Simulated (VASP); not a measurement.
VASP runs on MgTe share one base input (PBE GGA, plane waves, VASP's PBE PAW potentials (set 64)) and change the settings named in each case.

**KPOINTS**
```
Automatic mesh
0
Gamma
4 4 1
0 0 0
```

### POSCAR
```
MgTe
1
    4.5500000000     0.0000000000     0.0000000000
   -2.2750000000     3.9404160000     0.0000000000
    0.0000000000     0.0000000000    22.4737000000
Mg Te
2 2
Direct
  0.3333330000   0.6666670000   0.5203860000
  0.6666670000   0.3333330000   0.3559720000
  0.3333330000   0.6666670000   0.6440280000
  0.6666670000   0.3333330000   0.4796140000
```

INCAR:
```
# general
SYSTEM   =  MgTe
PREC     =  Accurate
ENCUT    =  300
LREAL    =  .False.
LASPH    =  .True.

# electronic loop
EDIFF    =  1E-6
NELM     =  100
ALGO     =  Normal
LMAXMIX  =  4

# smearing
ISMEAR   =  0
SIGMA    =  0.05

# functional
GGA      =  PE

# ions
ISIF     =  2

# output
LWAVE    =  .False.
LCHARG   =  .False.
```

POTCAR, in this order: Mg Te (PBE.64 set). Program: vasp_std.

```csv
change,E(σ→0) (eV/atom),−TS (eV)
base run,-2.1755,-0.0157
GGA = PS,-2.3619,-0.0157
"GGA_COMPAT = .FALSE., LNONCOLLINEAR = .TRUE., LSORBIT = .TRUE., MAGMOM = 0.0 0.0 0.0 0.0 0.0 0.0 0.0 0.0 0.0 0.0 0.0 0.0, program vasp_ncl",-2.2470,-0.0112
KPOINTS 6×6×1 Γ-centred mesh,-2.1719,(withheld)
```

Question: Some entries are withheld; supply them.

Answer: 
- KPOINTS 6×6×1 Γ-centred mesh, −TS (eV): -0.0111

Energies of different potentials or functionals have different zeros. The cell holds a wide vacuum, so values per volume refer to the whole cell. Unless said otherwise, spin-orbit coupling is left out, though it shifts the bands of the heavy elements here.

Left out are runs that ran out of time, are held back, or changed the cell or the kind of run, fixed moments of cells without a moment, rows past the twelfth, gaps on odd meshes, pressures of charged cells and columns that move by less than the noise.

The cell is a hypothetical thin cut of wurtzite MgTe with vacuum, held at its given positions and run without spin polarisation. It comes out metallic, whereas bulk MgTe is a semiconductor.

−TS isn't converged at 4×4×1: the denser mesh alone changes it about as much as spin-orbit coupling seems to, so the latter change can't be taken as physical.
